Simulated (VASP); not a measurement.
A convergence study with VASP on CsCl (CsCl type): one setting is varied, all else stays as given below, so the limit is that of these other settings. Each run relaxes cell and ions from the cell shown. The basis is that of the starting cell, so low cut-offs carry a Pulay error.

```
CsCl
1.0
    4.12000     0.00000     0.00000
    0.00000     4.12000     0.00000
    0.00000     0.00000     4.12000
Cs Cl
1 1
Direct
  0.00000   0.00000   0.00000
  0.50000   0.50000   0.50000
```

Level of theory: PBE GGA, VASP's PBE PAW potentials (set 64) (plane waves; VASP 6.6.1). The tightest run used: 700 eV cut-off, 5×5×5 Γ-centred mesh, Gaussian smearing of 0.050 eV, potentials Cs_sv Cl.

Gaps are read on the run's mesh, which can miss a band edge.

| setting | relaxed volume (Å³/atom) | E (eV/atom) | gap on the mesh (eV) | plane waves |
|---|---|---|---|---|
| ENCUT = 150 | 26.557 | -3.8204 | 4.798 | 295 |
| ENCUT = 200 | 31.436 | -3.3002 | 5.272 | 461 |
| ENCUT = 250 | 34.919 | -3.2629 | 5.270 | 639 |
| ENCUT = 300 | 36.675 | -3.2676 | 5.055 | 835 |
| ENCUT = 350 | 37.217 | -3.2701 | 4.994 | 1049 |
| ENCUT = 400 | 37.252 | -3.2700 | 4.990 | 1309 |

These are the cheaper rows. Estimate the results at ENCUT = 700, and how far the last row shown lies from them.

| quantity | tightest run | last row shown is off by |
|---|---|---|
| relaxed volume (Å³/atom) | 37.337 | -0.085 |
| E (eV/atom) | -3.2707 | 0.0007 |
| gap on the mesh (eV) | 4.983 | 0.007 |

Left out are rungs that failed or repeat a setting and relaxations that didn't move; long series are thinned to 24 rows.

The compound is CsCl in the CsCl type structure.
